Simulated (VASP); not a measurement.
A convergence study with VASP on Fe3Ge (space group Pm-3m): one setting is varied, all else stays as given below, so the limit is that of these other settings. Each run relaxes cell and ions from the cell shown. The basis is that of the starting cell, so low cut-offs carry a Pulay error.

```
CELL_PARAMETERS angstrom
      3.66050     0.00000     0.00000
      0.00000     3.66050     0.00000
      0.00000     0.00000     3.66050
ATOMIC_POSITIONS crystal
  Fe 0.00000 0.50000 0.50000
  Fe 0.50000 0.00000 0.50000
  Fe 0.50000 0.50000 0.00000
  Ge 0.00000 0.00000 0.00000
```

These are PBEsol GGA, VASP's PBE PAW potentials (set 64) (plane waves; VASP) values and carry that method's errors. The tightest run used: 700 eV cut-off, 7×7×7 Γ-centred mesh, first-order Methfessel-Paxton smearing of 0.10 eV, potentials Fe Ge_d.

Question: The settings run are ENCUT = 250; ENCUT = 300; ENCUT = 350; ENCUT = 400; ENCUT = 450; ENCUT = 500; ENCUT = 550; ENCUT = 600; ENCUT = 650; ENCUT = 700. From which on does the relaxed volume stay within 0.02 Å³/atom of the tightest run?

Answer: From ENCUT = 450 on: it is off by 0.008 there and by no more than 0.02 in any finer run, while ENCUT = 400 is off by 0.026.
```
setting      relaxed volume (Å³/atom)  E (eV/atom)  moment (μB)  plane waves  difference judged (Å³/atom)
-----------  ------------------------  -----------  -----------  -----------  ---------------------------
ENCUT = 250                    11.126      -8.0970        6.122          461                        0.388
ENCUT = 300                    11.498      -8.0665        6.238          588                        0.016
ENCUT = 350                    11.487      -8.0642        6.237          739                        0.027
ENCUT = 400                    11.488      -8.0619        6.237          911                        0.026
ENCUT = 450                    11.507      -8.0597        6.239         1073                        0.008
ENCUT = 500                    11.515      -8.0590        6.239         1265                        0.001
ENCUT = 550                    11.513      -8.0590        6.239         1448                        0.001
ENCUT = 600                    11.512      -8.0590        6.239         1659                        0.003
ENCUT = 650                    11.513      -8.0589        6.239         1861                        0.002
ENCUT = 700                    11.514      -8.0588        6.239         2103                        0.000
```

The structure comes from a computed database's Fe3Ge entry (Pm-3m); how it stands against other phases isn't given here.
